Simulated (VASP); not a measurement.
A convergence study with VASP on BP (zinc blende): one setting is varied, all else stays as given below, so the limit is that of these other settings.

```yaml
crystal:
  lattice:
    - [0.00000, 2.27000, 2.27000]
    - [2.27000, 0.00000, 2.27000]
    - [2.27000, 2.27000, 0.00000]
  atoms:
    - { symbol: B, position: [0.00000, 0.00000, 0.00000] }
    - { symbol: P, position: [0.25000, 0.25000, 0.25000] }
```

Calculation: PBEsol GGA, VASP's PBE PAW potentials (set 64) (plane waves; VASP 6.6.1). The tightest run used: 700 eV cut-off, 18×18×18 Γ-centred mesh, Gaussian smearing of 0.010 eV, potentials B P.

**Question.** The settings run are 4×4×4 mesh; 6×6×6 mesh; 10×10×10 mesh; 12×12×12 mesh; 14×14×14 mesh; 16×16×16 mesh; 18×18×18 mesh. From which on does the mean ε∞ stay within 0.1  of the tightest run?

**Answer.** From 10×10×10 mesh on: it is off by 0.09 there and by no more than 0.1 in any finer run, while 6×6×6 mesh is off by 1.27.
```csv
setting,mean ε∞,irreducible k-points,difference judged ()
4×4×4 mesh,14.09,8,4.75
6×6×6 mesh,10.62,16,1.27
10×10×10 mesh,9.43,47,0.09
12×12×12 mesh,9.37,72,0.02
14×14×14 mesh,9.35,104,0.01
16×16×16 mesh,9.34,145,0.00
18×18×18 mesh,9.34,195,0.00
```

The compound is BP in the zinc blende structure. The cell was not relaxed at this level.
